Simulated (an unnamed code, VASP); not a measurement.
# TiC in two plane-wave programs, part 3 of 3

Aim: how closely do two programs agree when they are given the same cell, functional and k mesh? The cell is generated by rule, not measured, and may not be a known phase. The cell is taken from a series of runs on this material, whose earlier steps may have relaxed or scaled it; both programs get it as it stands.

VASP 6.6.1 and the unnamed code.

So far: Set-up; the unnamed code: zone-centre phonons, PBEsol; VASP: zone-centre phonons, PBEsol.

**3. VASP: zone-centre phonons, PBEsol (continued)**

Level of this step: PBEsol; plane waves and PAW (Ti_sv, C); invented cell (VASP).

Numbers of over 12 decimals in the logs are rounded to 6 here.

From OUTCAR (step 3):

```text
ion  position               nearest neighbor table
   1  0.333  0.667  0.250-   3 2.15   4 2.15   3 2.15   4 2.15   3 2.15   4 2.15
   2  0.667  0.333  0.750-   3 2.15   4 2.15   3 2.15   4 2.15   3 2.15   4 2.15
   3  0.000  0.000  0.500-   1 2.15   2 2.15   2 2.15   1 2.15   1 2.15   2 2.15
   4  0.000  0.000  0.000-   1 2.15   2 2.15   2 2.15   1 2.15   1 2.15   2 2.15

  LATTYP: Found a hexagonal cell.
 ALAT       =     3.1280484104
 C/A-ratio  =     1.4914338160

 Subroutine GETGRP returns: Found 24 space group operations
 (whereof 12 operations were pure point group operations)

The static configuration has the point symmetry D_3d.
 The point group associated with its full space group is D_6h.

 Found    135 irreducible k-points:

   k-points           NKPTS =    135   k-points in BZ     NKDIM =    135   number of bands    NBANDS=     22

   dimension x,y,z NGX =    28 NGY =   28 NGZ =   40
   dimension x,y,z NGXF=    56 NGYF=   56 NGZF=   80

   ENCUT  =  600.0 eV  44.10 Ry    6.64 a.u.   6.25  6.25  9.32*2*pi/ulx,y,z

   NELECT =      32.0000    total number of electrons

 k-points in reciprocal lattice and weights: Automatic mesh
   0.00000000  0.00000000  0.00000000       0.001
   0.06666667 -0.00000000  0.00000000       0.003
   0.13333333 -0.00000000  0.00000000       0.003
   0.20000000 -0.00000000  0.00000000       0.003
   0.26666667 -0.00000000  0.00000000       0.003
   0.33333333  0.00000000  0.00000000       0.003
   0.40000000 -0.00000000  0.00000000       0.003
   0.46666667 -0.00000000  0.00000000       0.003
   0.06666667  0.06666667  0.00000000       0.003
[...]
0.33333333  0.26666667  0.50000000       0.007
   0.33333333  0.33333333  0.50000000       0.001

 average (electrostatic) potential at core
       1 -70.3360       2 -70.3360       3 -44.5602       4 -44.5602

  Total        0.0589894      0.0589894      0.0343272      0.0000000      0.0000000      0.0000000
  in kB        2.3907260      2.3907260      1.3912145      0.0000000      0.0000000      0.0000000
  external PRESSURE =       2.0575555 kB  Pullay stress =       0.0000000 kB

  energy-cutoff  :      600.00
  volume of cell :       39.53
      direct lattice vectors                 reciprocal lattice vectors
     3.128048410  0.000000000  0.000000000     0.319688147  0.184572038  0.000000000
    -1.564024205  2.708969388  0.000000000     0.000000000  0.369144075  0.000000000
     0.000000000  0.000000000  4.665277177     0.000000000  0.000000000  0.214349536

 POSITION                                       TOTAL-FORCE (eV/Angst)
 -----------------------------------------------------------------------------------
      0.00000      1.80598      1.16632         0.000000      0.000000      0.000000
      1.56402      0.90299      3.49896        -0.000000      0.000000      0.000000
      0.00000      0.00000      2.33264        -0.000000      0.000000      0.000000
      0.00000      0.00000      0.00000        -0.000000      0.000000      0.000000
 -----------------------------------------------------------------------------------
    total drift:                               -0.000000     -0.000000      0.000000

 Eigenvectors and eigenvalues of the dynamical matrix
 ----------------------------------------------------

   1 f  =   22.081667 THz   138.743208 2PiTHz  736.565138 cm-1    91.322397 meV
             X         Y         Z           dx          dy          dz
      0.000000  1.805980  1.166319     0.000003   -0.316761    0.000000
      1.564024  0.902990  3.498958     0.000003   -0.316761    0.000000
      0.000000  0.000000  2.332639    -0.000006    0.632189    0.000000
      0.000000  0.000000  0.000000    -0.000006    0.632189    0.000000

   2 f  =   22.081667 THz   138.743208 2PiTHz  736.565138 cm-1    91.322397 meV
             X         Y         Z           dx          dy          dz
      0.000000  1.805980  1.166319    -0.316761   -0.000003   -0.000000
      1.564024  0.902990  3.498958    -0.316761   -0.000003    0.000000
      0.000000  0.000000  2.332639     0.632189    0.000006    0.000000
      0.000000  0.000000  0.000000     0.632189    0.000006   -0.000000

   3 f  =   17.147125 THz   107.738563 2PiTHz  571.966518 cm-1    70.914778 meV
             X         Y         Z           dx          dy          dz
      0.000000  1.805980  1.166319     0.000000    0.000000   -0.000000
      1.564024  0.902990  3.498958     0.000000   -0.000000   -0.000000
      0.000000  0.000000  2.332639    -0.000013    0.707107    0.000000
      0.000000  0.000000  0.000000     0.000013   -0.707107   -0.000000

   4 f  =   17.147125 THz   107.738563 2PiTHz  571.966518 cm-1    70.914778 meV
             X         Y         Z           dx          dy          dz
      0.000000  1.805980  1.166319     0.000000    0.000000    0.000000
      1.564024  0.902990  3.498958     0.000000    0.000000    0.000000
      0.000000  0.000000  2.332639     0.707107    0.000013   -0.000000
      0.000000  0.000000  0.000000    -0.707107   -0.000013    0.000000

   5 f  =   15.380280 THz    96.637151 2PiTHz  513.030926 cm-1    63.607699 meV
             X         Y         Z           dx          dy          dz
      0.000000  1.805980  1.166319    -0.000000    0.000000   -0.000000
      1.564024  0.902990  3.498958    -0.000000    0.000000   -0.000000
      0.000000  0.000000  2.332639    -0.000000    0.000000   -0.707107
      0.000000  0.000000  0.000000     0.000000   -0.000000    0.707107

   6 f  =   14.175851 THz    89.069501 2PiTHz  472.855505 cm-1    58.626584 meV
             X         Y         Z           dx          dy          dz
      0.000000  1.805980  1.166319    -0.000000    0.000000    0.316628
      1.564024  0.902990  3.498958    -0.000000    0.000000    0.316628
      0.000000  0.000000  2.332639    -0.000000    0.000000   -0.632255
      0.000000  0.000000  0.000000     0.000000   -0.000000   -0.632255

   7 f  =   13.293669 THz    83.526584 2PiTHz  443.429059 cm-1    54.978172 meV
             X         Y         Z           dx          dy          dz
      0.000000  1.805980  1.166319    -0.000000   -0.000000    0.707107
      1.564024  0.902990  3.498958     0.000000    0.000000   -0.707107
      0.000000  0.000000  2.332639     0.000000   -0.000000    0.000000
      0.000000  0.000000  0.000000     0.000000    0.000000    0.000000

   8 f  =    9.433094 THz    59.269876 2PiTHz  314.654135 cm-1    39.012123 meV
             X         Y         Z           dx          dy          dz
      0.000000  1.805980  1.166319    -0.000000    0.707107    0.000000
      1.564024  0.902990  3.498958     0.000000   -0.707107   -0.000000
      0.000000  0.000000  2.332639    -0.000000   -0.000000   -0.000000
      0.000000  0.000000  0.000000    -0.000000    0.000000    0.000000

   9 f  =    9.433094 THz    59.269876 2PiTHz  314.654135 cm-1    39.012123 meV
             X         Y         Z           dx          dy          dz
      0.000000  1.805980  1.166319    -0.707107   -0.000000   -0.000000
      1.564024  0.902990  3.498958     0.707107    0.000000    0.000000
      0.000000  0.000000  2.332639     0.000000   -0.000000    0.000000
      0.000000  0.000000  0.000000     0.000000   -0.000000   -0.000000

  10 f/i=    0.000730 THz     0.004589 2PiTHz    0.024363 cm-1     0.003021 meV
             X         Y         Z           dx          dy          dz
      0.000000  1.805980  1.166319    -0.000000   -0.000000    0.632255
      1.564024  0.902990  3.498958    -0.000000   -0.000000    0.632255
      0.000000  0.000000  2.332639    -0.000000   -0.000000    0.316628
      0.000000  0.000000  0.000000    -0.000000   -0.000000    0.316628

  11 f/i=    0.003509 THz     0.022048 2PiTHz    0.117047 cm-1     0.014512 meV
             X         Y         Z           dx          dy          dz
      0.000000  1.805980  1.166319     0.352443    0.524830    0.000000
      1.564024  0.902990  3.498958     0.352443    0.524830    0.000000
      0.000000  0.000000  2.332639     0.176593    0.262968    0.000000
      0.000000  0.000000  0.000000     0.176593    0.262968    0.000000

  12 f/i=    0.003509 THz     0.022048 2PiTHz    0.117047 cm-1     0.014512 meV
             X         Y         Z           dx          dy          dz
      0.000000  1.805980  1.166319     0.524830   -0.352443   -0.000000
      1.564024  0.902990  3.498958     0.524830   -0.352443   -0.000000
      0.000000  0.000000  2.332639     0.262968   -0.176593   -0.000000
      0.000000  0.000000  0.000000     0.262968   -0.176593   -0.000000

 ELASTIC MODULI CONTR FROM IONIC RELAXATION (kBar)
 Direction    XX          YY          ZZ          XY          YZ          ZX
 --------------------------------------------------------------------------------
 XX         -17.8919     17.8919      0.0000      0.0000      0.0000      0.0000
 YY          17.8919    -17.8919      0.0000     -0.0000     -0.0000      0.0000
 ZZ           0.0000      0.0000      0.0000      0.0000      0.0000      0.0000
 XY           0.0000     -0.0000      0.0000    -17.8919      0.0000      0.0000
 YZ           0.0000     -0.0000      0.0000      0.0000     -0.0000      0.0000
 ZX           0.0000      0.0000      0.0000      0.0000      0.0000      0.0000
 --------------------------------------------------------------------------------
```

Energies printed during the response cycles are not total energies of the cell. The PAW data sets were made with PBE, which is usual practice but a small mismatch for other functionals.

**4. Side by side**

Known differences besides the PAW data sets themselves: the cutoff is 420 eV in the unnamed code and 600 eV in VASP; the unnamed code makes its cores anew for this functional, VASP keeps those of its PBE data sets. Total energies have different zeros and are not compared.

Compared:

| quantity | unnamed code | VASP | difference |
| --- | --- | --- | --- |
| mode 4 to 5 (cm⁻¹) | 314.8 | 314.7 | +0.06 % |
| mode 6 (cm⁻¹) | 439.8 | 443.4 | -0.83 % |
| mode 7 (cm⁻¹) | 473.1 | 472.9 | +0.06 % |
| mode 8 (cm⁻¹) | 514.0 | 513.0 | +0.20 % |
| mode 9 to 10 (cm⁻¹) | 571.5 | 572.0 | -0.09 % |
| mode 11 to 12 (cm⁻¹) | 736.8 | 736.6 | +0.03 % |

**5. Summary of results**

```json
{
  "difference in mode 6 (zone-centre phonons, PBEsol)": "-0.83 %"
}
```

**Reading.** The difference in mode 6 is -0.83 % (zone-centre phonons, PBEsol), within the 3 % picked in this series as the mark of a large difference. How closely two codes agree says nothing of how well the functional describes the real material.

[Lines on the potential files, build, host, timing and source positions are cut from VASP's logs without a mark.]

[Logs are printed without paths, hosts, clocks, repeated set-up lines and the standing remarks that a program may print on its own settings, such as how far it seeks lower states.]

[Hosts, paths, dates, database ids (printed as entryN), source tags and the programs' standing remarks are cut or masked in the printed files.]
